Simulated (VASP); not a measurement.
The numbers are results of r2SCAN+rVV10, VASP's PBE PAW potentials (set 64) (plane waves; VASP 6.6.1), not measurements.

A VASP calculation is set up with these files.

POSCAR:
```
Sb
1
    3.9790204614    -2.1716673887    -0.0029571679
    3.9790204614     2.1716673887    -0.0029571679
    2.7964221006     0.0000000000     3.5677406849
Sb
2
Direct
  0.2331335645   0.2331335645   0.2331335645
  0.7668664355   0.7668664355   0.7668664355
```

### INCAR
```
SYSTEM=Sb
PREC=Accurate; ENCUT=520; LREAL=.False.
LASPH=.True.
EDIFF=1E-7; NELM=100; ALGO=Normal
LMAXMIX=4; LMIXTAU=.True.
ISMEAR=0; SIGMA=0.05
METAGGA=R2SCAN; LUSE_VDW=.True.; BPARAM=11.95
CPARAM=0.0093
IBRION=2; NSW=30; ISIF=4
EDIFFG=-0.01
LWAVE=.False.; LCHARG=.False.
```

KPOINTS:
```
K-points
0
Gamma
  7 7 7
```

POTCAR, in this order: Sb (PBE.64 set). Program: vasp_std.

What VASP printed:

OSZICAR:
```
       N       E                     dE             d eps       ncg     rms          rms(c)
DAV:   1    -0.402853020682E+01   -0.40285E+01   -0.38876E+03   792   0.911E+02
DAV:   2    -0.506990931797E+02   -0.46671E+02   -0.45565E+02  1099   0.129E+02
DAV:   3    -0.523399568502E+02   -0.16409E+01   -0.16380E+01   960   0.296E+01
DAV:   4    -0.523528476470E+02   -0.12891E-01   -0.12888E-01   949   0.308E+00
DAV:   5    -0.523529519146E+02   -0.10427E-03   -0.10427E-03   909   0.288E-01    0.257E+00
DAV:   6    -0.510675337913E+02    0.12854E+01   -0.23016E-01   798   0.399E+00    0.188E+00
DAV:   7    -0.511236984041E+02   -0.56165E-01   -0.55200E-02   797   0.317E+00    0.779E-01
DAV:   8    -0.510834465095E+02    0.40252E-01   -0.68100E-02   800   0.287E+00    0.207E-01
DAV:   9    -0.511000466393E+02   -0.16600E-01   -0.53835E-03   801   0.739E-01    0.102E-01
DAV:  10    -0.510999463680E+02    0.10027E-03   -0.13817E-04   903   0.107E-01    0.710E-02
DAV:  11    -0.511030696595E+02   -0.31233E-02   -0.45670E-03   819   0.689E-01    0.130E-02
DAV:  12    -0.511035017162E+02   -0.43206E-03   -0.19995E-04   810   0.142E-01    0.165E-02
DAV:  13    -0.511035123120E+02   -0.10596E-04   -0.32752E-06   952   0.177E-02    0.138E-02
DAV:  14    -0.511035540470E+02   -0.41735E-04   -0.76739E-05   813   0.833E-02    0.178E-03
DAV:  15    -0.511035590509E+02   -0.50039E-05   -0.39915E-06   809   0.197E-02    0.666E-04
DAV:  16    -0.511035591960E+02   -0.14507E-06   -0.20324E-07   651   0.448E-03    0.420E-04
DAV:  17    -0.511035591258E+02    0.70171E-07   -0.96181E-08   421   0.323E-03
   1 F= -.51103559E+02 E0= -.51103559E+02  d E =-.511036E+02
```

### OUTCAR
```
------------------------ aborting loop because EDIFF is reached ----------------------------------------
  FORCE on cell =-STRESS in cart. coord.  units (eV):
  Direction    XX          YY          ZZ          XY          YZ          ZX
  --------------------------------------------------------------------------------------
  Total        0.0051498      0.0044976      0.0045691      0.0000000      0.0000000      0.0002160
  in kB        0.1337385      0.1168009      0.1186588      0.0000000      0.0000000      0.0056096
  external PRESSURE =       0.1230661 kB  Pullay stress =       0.0000000 kB
  volume of cell :       61.69
      direct lattice vectors                 reciprocal lattice vectors
     3.979020461 -2.171667389 -0.002957168     0.125585911 -0.230237836 -0.098435186
     3.979020461  2.171667389 -0.002957168     0.125585911  0.230237836 -0.098435186
     2.796422101  0.000000000  3.567740685     0.000208187  0.000000000  0.280126251
 POSITION                                       TOTAL-FORCE (eV/Angst)
 -----------------------------------------------------------------------------------
      2.50723      0.00000      0.83038         0.000167      0.000000      0.000055
      8.24724      0.00000      2.73145        -0.000167      0.000000     -0.000055
 -----------------------------------------------------------------------------------
    total drift:                               -0.000000      0.000000     -0.000000
  FREE ENERGIE OF THE ION-ELECTRON SYSTEM (eV)
  ---------------------------------------------------
  free  energy   TOTEN  =       -51.1035591258 eV

  energy  without entropy=      -51.1035591231  energy(sigma->0) =      -51.10355912

 reached required accuracy - stopping structural energy minimisation
```
(Selected blocks of OUTCAR.)

**OUTCAR**
```
 val. band max:        6.7689695471   @ k =   0.4286   0.2857   0.2857

 cond. band min:       7.1268533329   @ k =   0.4286   0.0000   0.0000


 Fermi energy:         6.9479071522

 k-point     1 :       0.0000    0.0000    0.0000
  band No.  band energies     occupation
      1      -6.2110      2.00000
      2       2.0853      2.00000
      3       4.7860      2.00000
      4       4.9822      2.00000
      5       4.9823      2.00000
      6       9.0715      0.00000
      7       9.7258      0.00000
      8       9.7258      0.00000
      9      12.3721      0.00000

 k-point     2 :       0.1429    0.0000   -0.0000
  band No.  band energies     occupation
      1      -5.9787      2.00000
      2       1.0865      2.00000
      3       4.8169      2.00000
      4       4.9340      2.00000
      5       5.4186      2.00000
      6       8.9029      0.00000
      7       9.2156      0.00000
      8       9.2166      0.00000
      9      11.8186      0.00000

 k-point     3 :       0.2857   -0.0000    0.0000
  band No.  band energies     occupation
      1      -5.2912      2.00000
      2      -0.7328      2.00000
      3       4.8585      2.00000
      4       4.8623      2.00000
      5       5.9825      2.00000
      6       8.0352      0.00000
      7       8.2090      0.00000
      8       8.2475      0.00000
      9      12.5141      0.00000

 k-point     4 :       0.4286    0.0000    0.0000
  band No.  band energies     occupation
      1      -4.2095      2.00000
      2      -2.4896      2.00000
      3       4.8437      2.00000
      4       4.9831      2.00000
      5       6.4405      2.00000
      6       7.1269      0.00000
      7       7.4423      0.00000
      8       7.5955      0.00000
      9      14.1926      0.00000

 k-point     5 :       0.1429    0.1429   -0.0000
  band No.  band energies     occupation
      1      -5.9171      2.00000
      2       1.0206      2.00000
      3       4.2751      2.00000
...
```

Unless said otherwise, spin-orbit coupling is left out, though it shifts the bands of the heavy elements here.

The compound is Sb in the a7 structure. It was relaxed first. The band edges printed are only those on the 7×7×7 mesh, which misses the L points, where antimony's electron pockets lie. The difference between them is therefore no true band gap: antimony is a semimetal.
